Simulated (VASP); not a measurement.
# AlIn3Sb4 (Cm) in VASP: notebook

One crystal, AlIn3Sb4, is run at these levels: PBEsol, LDA; tasks: relaxation of cell and atoms.

Everything below comes from runs of VASP 6.6.1. Logs are shortened: lines on timing, memory, paths and dates and some standing lists are left out, and cuts for length are marked.

## 1. The structure

It takes space group Cm (No. 8, monoclinic). The conventional cell has a = 15.294 Å, b = 4.611 Å, c = 7.987 Å, α = 90.00°, β = 100.02°, γ = 90.00°. Around In (site symmetry m) lie 4 Sb at 2.82 Å. In (site symmetry m) is surrounded by 4 Sb at 2.82 Å. In (site symmetry m) is surrounded by 4 Sb at 2.82 Å. Al (site symmetry m) has 4 Sb at 2.82 Å as nearest neighbours. Sb (site symmetry m) is surrounded by 3 In at 2.82 Å and 1 Al at 2.82 Å. Sb (site symmetry m) has 2 In at 2.82 Å and 2 Al at 2.82 Å as nearest neighbours. Around Sb (site symmetry m) lie 4 In at 2.82 Å. Sb (site symmetry m) has 3 In at 2.82 Å and 1 Al at 2.82 Å as nearest neighbours.

The cell comes from a database or a generator and needn't be the stable form of this composition.

## 2. Relaxation of cell and atoms, PBEsol

INCAR

```
SYSTEM = AlIn3Sb4
  PREC = Accurate
  ENCUT = 600
  EDIFF = 1E-6
  ISMEAR = 0
  SIGMA = 0.02
  LREAL = .FALSE.
  LASPH = .TRUE.
  NELM = 60
  ALGO = Normal
  ISIF = 3
  LWAVE = .FALSE.
  LCHARG = .FALSE.
  GGA = PS
  IBRION = 2
  NSW = 60
  EDIFFG = -0.01
  KPAR = 2
```

KPOINTS

```
regular mesh
0
G
  3 3 2
  0 0 0
```

POSCAR

```
AlIn3Sb4
1.0
    0.0000000000     -3.2605883200     -3.2605883200
    3.2605883200      6.5211766400     -3.2605883200
    6.5211766400     -3.2605883200      3.2605883200
In Al Sb
3 1 4
Direct
    0.7500000000      0.5000000000      0.2500000000
    0.5000000000      0.0000000000      0.5000000000
    0.2500000000      0.5000000000      0.7500000000
    0.0000000000      0.0000000000      0.0000000000
    0.8125000000      0.6250000000      0.9375000000
    0.5625000000      0.1250000000      0.1875000000
    0.3125000000      0.6250000000      0.4375000000
    0.0625000000      0.1250000000      0.6875000000
```

Potentials or basis: VASP PAW PBE potentials, release 64 (In_d, Al, Sb).

The run is started by

```console
$ cat potpaw_PBE.64/In_d/POTCAR potpaw_PBE.64/Al/POTCAR potpaw_PBE.64/Sb/POTCAR > POTCAR
$ mpirun -np 2 vasp_std > vasp.out
```

OUTCAR:

```text
SYSTEM = AlIn3Sb4
   PREC = Accurate
   ENCUT = 600
   EDIFF = 1E-6
   ISMEAR = 0
   LREAL = .FALSE.
   LASPH = .TRUE.
   NELM = 60
   ISIF = 3
   GGA = PS
   IBRION = 2
   NSW = 60
   EDIFFG = -0.01

 ion  position               nearest neighbor table
   1  0.750  0.500  0.250-   7 2.82   5 2.82   6 2.82   7 2.82
   2  0.500  0.000  0.500-   8 2.82   6 2.82   7 2.82   8 2.82
   3  0.250  0.500  0.750-   5 2.82   5 2.82   7 2.82   8 2.82
   4  0.000  0.000  0.000-   6 2.82   5 2.82   6 2.82   8 2.82
   5  0.812  0.625  0.938-   1 2.82   3 2.82   4 2.82   3 2.82
   6  0.562  0.125  0.188-   1 2.82   2 2.82   4 2.82   4 2.82
   7  0.312  0.625  0.438-   1 2.82   2 2.82   3 2.82   1 2.82
   8  0.062  0.125  0.688-   2 2.82   3 2.82   4 2.82   2 2.82

  LATTYP: Found a base centered monoclinic cell.
 ALAT       =    15.2935148424
 B/A-ratio  =     0.3015113446
 C/A-ratio  =     0.5222329679
 COS(beta)  =    -0.1740776560

  Lattice vectors:

 A1 = (   3.2605883200,   3.2605883200,  -6.5211766400)
 A2 = (   3.2605883200,   6.5211766400,  -3.2605883200)
 A3 = (   6.5211766400,  -3.2605883200,   3.2605883200)

Analysis of symmetry for initial positions (statically):
=====================================================================
 Subroutine PRICEL returns:
 Original cell was already a primitive cell.

 Routine SETGRP: Setting up the symmetry group for a
 base centered monoclinic supercell.

 Subroutine GETGRP returns: Found  2 space group operations
 (whereof  2 operations were pure point group operations)
 out of a pool of  4 trial point group operations.

The static configuration has the point symmetry C_1h.

Analysis of symmetry for dynamics (positions and initial velocities):
=====================================================================
 Subroutine PRICEL returns:
 Original cell was already a primitive cell.

 Routine SETGRP: Setting up the symmetry group for a
 base centered monoclinic supercell.

 Subroutine GETGRP returns: Found  2 space group operations
 (whereof  2 operations were pure point group operations)
 out of a pool of  4 trial point group operations.

The dynamic configuration has the point symmetry C_1h.

 Subroutine INISYM returns: Found  2 space group operations
 (whereof  2 operations are pure point group operations),
 and found     1 'primitive' translations

----------------------------------------------------------------------------------------

                                     Primitive cell

  volume of cell :     277.3179

  direct lattice vectors                    reciprocal lattice vectors
     0.000000000 -3.260588320 -3.260588320     0.038336640 -0.115009919 -0.191683199
     3.260588320  6.521176640 -3.260588320     0.076673280  0.076673280 -0.076673280
     6.521176640 -3.260588320  3.260588320     0.115009919 -0.038336640  0.038336640

  length of vectors
     4.611168223  7.986777645  7.986777645     0.226802620  0.132802016  0.127148250

  position of ions in fractional coordinates (direct lattice)
     0.750000000  0.500000000  0.250000000
     0.500000000  0.000000000  0.500000000
     0.250000000  0.500000000  0.750000000
     0.000000000  0.000000000  0.000000000
     0.812500000  0.625000000  0.937500000
     0.562500000  0.125000000  0.187500000
     0.312500000  0.625000000  0.437500000
     0.062500000  0.125000000  0.687500000

  ion indices of the primitive-cell ions
   primitive index   ion index
                 1           1
                 2           2
                 3           3
                 4           4
                 5           5
                 6           6
                 7           7
                 8           8

----------------------------------------------------------------------------------------

 KPOINTS: regular mesh

Automatic generation of k-mesh.
 Grid dimensions read from file:
 generate k-points for:    3    3    2

 Generating k-lattice:

  Cartesian coordinates                     Fractional coordinates (reciprocal lattice)
     0.012778880 -0.038336640 -0.063894400     0.333333333  0.000000000  0.000000000
     0.025557760  0.025557760 -0.025557760     0.000000000  0.333333333  0.000000000
     0.057504960 -0.019168320  0.019168320     0.000000000 -0.000000000  0.500000000

  Length of vectors
     0.075600873  0.044267339  0.063574125

  Shift w.r.t. Gamma in fractional coordinates (k-lattice)
     0.000000000  0.000000000  0.000000000

 Subroutine IBZKPT returns following result:
 ===========================================

 Found      8 irreducible k-points:

 Following reciprocal coordinates:
            Coordinates               Weight
  0.000000  0.000000  0.000000      1.000000
  0.333333 -0.000000 -0.000000      4.000000
  0.000000  0.333333 -0.000000      2.000000
  0.333333  0.333333  0.000000      2.000000
  0.000000 -0.000000  0.500000      1.000000
  0.333333 -0.000000  0.500000      4.000000
  0.000000  0.333333  0.500000      2.000000
  0.333333  0.333333  0.500000      2.000000
   k-points           NKPTS =      8   k-points in BZ     NKDIM =      8   number of bands    NBANDS=     37
   number of dos      NEDOS =    301   number of ions     NIONS =      8
   total plane-waves  NPLWV = 163840
   dimension x,y,z NGX =    40 NGY =   64 NGZ =   64
   dimension x,y,z NGXF=    80 NGYF=  128 NGZF=  128
   ions per type =               3   1   4
   NGX,Y,Z   is equivalent  to a cutoff of  14.42, 13.32, 13.32 a.u.
   NGXF,Y,Z  is equivalent  to a cutoff of  28.84, 26.64, 26.64 a.u.
 SYSTEM =  AlIn3Sb4
   PREC   = accura    normal or accurate (medium, high low for compatibility)
   ISTART =      0    job   : 0-new  1-cont  2-samecut
   ICHARG =      2    charge: 1-file 2-atom 10-const
   ISPIN  =      1    spin polarized calculation?
   LNONCOLLINEAR =      F non collinear calculations
   LSORBIT =      F    spin-orbit coupling
   LASPH  =      T    aspherical Exc in radial PAW
   ENCUT  =  600.0 eV  44.10 Ry    6.64 a.u.   9.21 15.95 15.95*2*pi/ulx,y,z
   NELM   =     60;   NELMIN=  2; NELMDL= -5     # of ELM steps
   EDIFF  = 0.1E-05   stopping-criterion for ELM
   LREAL  =      F    real-space projection
   EDIFFG = -.1E-01   stopping-criterion for IOM
   NSW    =     60    number of steps for IOM
   IBRION =      2    ionic relax: 0-MD 1-quasi-New 2-CG
   NFREE  =      1    steps in history (QN), initial steepest desc. (CG)
   ISIF   =      3    stress and relaxation
   ISYM   =      2    0-nonsym 1-usesym 2-fastsym
   POTIM  = 0.5000    time-step for ionic-motion
   TEBEG  =    0.0;   TEEND  =   0.0 temperature during run
   PSTRESS=    0.0 pullay stress
   NELECT =      62.0000    total number of electrons
   NUPDOWN=      -1.0000    fix difference up-down
   EMIN   =  10.00;   EMAX   =-10.00  energy-range for DOS
   EFERMI =   0.00;   METHOD = LEGACY
   ISMEAR =     0;   SIGMA  =   0.02  broadening in eV -4-tet -1-fermi 0-gaus
   EFERMI_NEDOS =   21; number of points for ismear=-14 and -15
   IALGO  =     38    algorithm
   IMIX   =      4    mixing-type and parameters
     AMIX     =   0.40;   BMIX     =  1.00
     AMIX_MAG =   1.60;   BMIX_MAG =  1.00
  volume/ion in A,a.u.               =      34.66       233.93
  Fermi-wavevector in a.u.,A,eV,Ry     =   0.993603  1.877637 13.432302  0.987246
  Thomas-Fermi vector in A             =   2.125496
   LORBIT       =      0    0 simple, 1 ext, 2 COOP (PROOUT), +10 PAW based schemes
   GGA     = PS    functional components
   LHFCALC =     F    Hartree Fock is set to
   AEXX    =    0.0000 exact exchange contribution
   IVDW    =     0    specifies the selected vdW correction
   LEPSILON=     F    determine dielectric tensor
   LRPA    =     F    only Hartree local field effects (RPA)
 conjugate gradient relaxation of ions
 non-spin polarized calculation
 Gauss-broadening in eV      SIGMA  =   0.02
  energy-cutoff  :      600.00
  volume of cell :      277.32
 maximum number of plane-waves:      9280
 NGX is ok and might be reduce to    40
   NGX = 19   NGY = 31   NGZ = 31

--------------------------------------- Ionic step        1  -------------------------------------------

 number of electron      62.0000004 magnetization

 Free energy of the ion-electron system (eV)
  ---------------------------------------------------
  ext. energy  EPLUGINS =         0.00000000
  ---------------------------------------------------
  free energy    TOTEN  =       -31.36908558 eV

  energy without entropy =      -31.36746259  energy(sigma->0) =      -31.36827408

 E-fermi :   4.3665     XC(G=0):  -8.6115

 val. band max:        4.3659463025   @ k =   0.0000   0.0000   0.0000
 cond. band min:       4.8861486608   @ k =   0.0000   0.0000   0.0000
 fundamental gap:      0.5202023583
 Fermi energy:         4.3665419124

 k-point     1 :       0.0000    0.0000    0.0000
  band No.  band energies     occupation
      1     -10.1237      2.00000
      2     -10.1051      2.00000
      3     -10.0951      2.00000
      4     -10.0649      2.00000
      5     -10.0610      2.00000
      6     -10.0544      2.00000
[... 428 lines left out ...]
  FREE ENERGIE OF THE ION-ELECTRON SYSTEM (eV)
  ---------------------------------------------------
  free  energy   TOTEN  =       -31.4913300456 eV

  energy  without entropy=      -31.4913300423  energy(sigma->0) =      -31.49133004

[... ionic steps 4 to 17 ...]

--------------------------------------- Ionic step       18  -------------------------------------------

 number of electron      62.0000003 magnetization

------------------------ aborting loop because EDIFF is reached ----------------------------------------

  FORCE on cell =-STRESS in cart. coord.  units (eV):
  Direction    XX          YY          ZZ          XY          YZ          ZX
  --------------------------------------------------------------------------------------
  -------------------------------------------------------------------------------------
  Total       -0.0116303     -0.0006356     -0.0006356     -0.0050812     -0.0204875      0.0050812
  in kB       -0.0696868     -0.0038084     -0.0038084     -0.0304458     -0.1227572      0.0304458
  external PRESSURE =      -0.0257678 kB  Pullay stress =       0.0000000 kB
[... 69 lines left out ...]
  energy  without entropy=      -31.5689632766  energy(sigma->0) =      -31.56896332

--------------------------------------- Ionic step       20  -------------------------------------------

 number of electron      62.0000003 magnetization

 Free energy of the ion-electron system (eV)
  ---------------------------------------------------
  ext. energy  EPLUGINS =         0.00000000
  ---------------------------------------------------
  free energy    TOTEN  =       -31.56900579 eV

  energy without entropy =      -31.56900566  energy(sigma->0) =      -31.56900572

 E-fermi :   4.7559     XC(G=0):  -8.7673

 val. band max:        4.6953672016   @ k =   0.0000   0.0000   0.0000
 cond. band min:       4.8163665596   @ k =   0.0000   0.0000   0.0000
 fundamental gap:      0.1209993580
 Fermi energy:         4.7558667505

 k-point     1 :       0.0000    0.0000    0.0000
  band No.  band energies     occupation
      1      -9.8046      2.00000
      2      -9.7787      2.00000
      3      -9.7621      2.00000
      4      -9.7412      2.00000
      5      -9.7382      2.00000
      6      -9.7175      2.00000
[... 344 lines left out ...]
  FREE ENERGIE OF THE ION-ELECTRON SYSTEM (eV)
  ---------------------------------------------------
  free  energy   TOTEN  =       -31.5690057905 eV

  energy  without entropy=      -31.5690056574  energy(sigma->0) =      -31.56900572

 reached required accuracy - stopping structural energy minimisation
```

Run time: 11 min. Hardware: 2 MPI ranks of Intel Xeon Platinum 8375C at 2.90GHz (Ice Lake), shared host; peak memory 0.5 GiB.

What came out:

```
Free energy                            : -31.5690 eV
Relaxed volume                         : 33.42 Å³/atom
Relaxed cell                           : a = 4.652 Å, b = 7.897 Å, c = 7.751 Å, α = 100.29°, β = 90.00°, γ = 107.13°
Space group after relaxing (to 0.05 Å) : Cm (No. 8)
Energy gained by relaxing              : 25.0 meV/atom
Ionic steps                            : 20
Pressure after relaxing                : 0.0 GPa
Largest force after relaxing           : 0.008 eV/Å
Band gap on the k mesh                 : 0.12 eV, direct
```

Forces in eV/Å, atoms in the order of the input:
```
In  -0.005  0.001 -0.001
In   0.002 -0.005  0.005
In   0.002  0.002 -0.002
Al   0.008  0.001 -0.001
Sb   0.000  0.000  0.000
Sb  -0.006 -0.002  0.002
Sb  -0.002  0.001 -0.001
Sb   0.002  0.003 -0.003
```

Step by step:
| step | energy change (eV) | largest force (eV/Å) | pressure (GPa) | volume (Å³) |
| --- | --- | --- | --- | --- |
| 1 | 0.0000 | 0.7528 | -1.19 | 277.32 |
| 2 | -0.1102 | 0.6331 | 0.14 | 267.14 |
| 3 | -0.1222 | 0.5699 | 1.00 | 261.09 |
| 4 | -0.1240 | 0.5906 | 0.70 | 262.81 |
| 5 | -0.1773 | 0.2083 | 0.34 | 264.58 |
| 6 | -0.1872 | 0.2453 | 0.19 | 265.79 |
| 7 | -0.1951 | 0.1200 | -0.06 | 267.82 |
| 8 | -0.1956 | 0.1115 | -0.16 | 268.47 |
| 9 | -0.1986 | 0.0395 | -0.04 | 267.61 |
| 10 | -0.1986 | 0.0502 | -0.02 | 267.47 |
| 11 | -0.1990 | 0.0397 | 0.02 | 267.18 |
| 12 | -0.1992 | 0.0341 | 0.08 | 266.86 |
| 13 | -0.1994 | 0.0252 | 0.05 | 267.06 |
| 14 | -0.1996 | 0.0231 | 0.00 | 267.36 |
| 15 | -0.1997 | 0.0164 | 0.00 | 267.37 |
| 16 | -0.1997 | 0.0220 | 0.00 | 267.38 |
| 17 | -0.1998 | 0.0179 | 0.00 | 267.39 |
| 18 | -0.1998 | 0.0183 | 0.00 | 267.39 |
| 19 | -0.1999 | 0.0128 | 0.00 | 267.38 |
| 20 | -0.1999 | 0.0077 | 0.01 | 267.34 |

Final structure:
```
In Al Sb
1.0
     0.00000   -3.28970   -3.28970
     3.18426    6.48318   -3.19347
     6.29196   -3.20041    3.20041
In Al Sb
3 1 4
Cartesian
  3.1249 -0.0391 -3.2506
  3.1571 -3.2449 -0.0448
  6.3564 0.0101 -0.0101
  0.0216 -0.0017 0.0017
  7.9509 -1.5414 -1.7483
  1.4450 -1.6427 -1.6470
  4.7136 1.6174 -1.6174
  4.7860 -1.6429 1.6429
```

Levels at points of the mesh, in eV from the valence-band top:
| k point | band 29 | band 30 | band 31 | band 32 | band 33 | band 34 |
| --- | --- | --- | --- | --- | --- | --- |
| (0.00, 0.00, 0.00) | -0.07 | -0.06 | 0.00 | 0.12 | 0.58 | 1.37 |
| (0.00, 0.00, 0.50) | -1.05 | -0.98 | -0.94 | 1.37 | 1.80 | 1.84 |

Caveat: the k mesh is coarse (spacing up to 0.48 Å⁻¹), so the values aren't converged; the PAW data sets were made with another functional, which shifts forces and pressure a little; spin-orbit coupling is left out, which moves the levels of the heavy elements.

## 3. Relaxation of cell and atoms, PBEsol

INCAR

```
SYSTEM = AlIn3Sb4
PREC = Accurate
ENCUT = 200
EDIFF = 1E-6
ISMEAR = 0
SIGMA = 0.02
LREAL = .False.
LASPH = .True.
NELM = 80
ALGO = Normal
ISIF = 3
LWAVE = .False.
LCHARG = .False.
GGA = PS
IBRION = 2
NSW = 60
EDIFFG = -0.005
KPAR = 2
```

KPOINTS

```
Automatic mesh
0
Gamma
  8 8 4
  0 0 0
```

POSCAR is that of step 2.

Potentials or basis: VASP PAW PBE potentials, release 64 (In_d, Al, Sb).

The run is started by

```console
$ cat potpaw_PBE.64/In_d/POTCAR potpaw_PBE.64/Al/POTCAR potpaw_PBE.64/Sb/POTCAR > POTCAR
$ mpirun -np 2 vasp_std > vasp.out
```

Wall time 13 min (2 MPI ranks of Intel Xeon Platinum 8488C (Sapphire Rapids), shared host); peak memory 0.3 GiB.

The run converged, but a check on its numbers failed (symmetry, net force, bounds or a known fault of this set-up), so they aren't taken as properties of the crystal.

Caveat: the cutoff lies under the usual one of these potentials, so the numbers hold a large basis-set error; the PAW data sets were made with another functional, which shifts forces and pressure a little; spin-orbit coupling is left out, which moves the levels of the heavy elements.

(Part 1 of 2 ends here.)
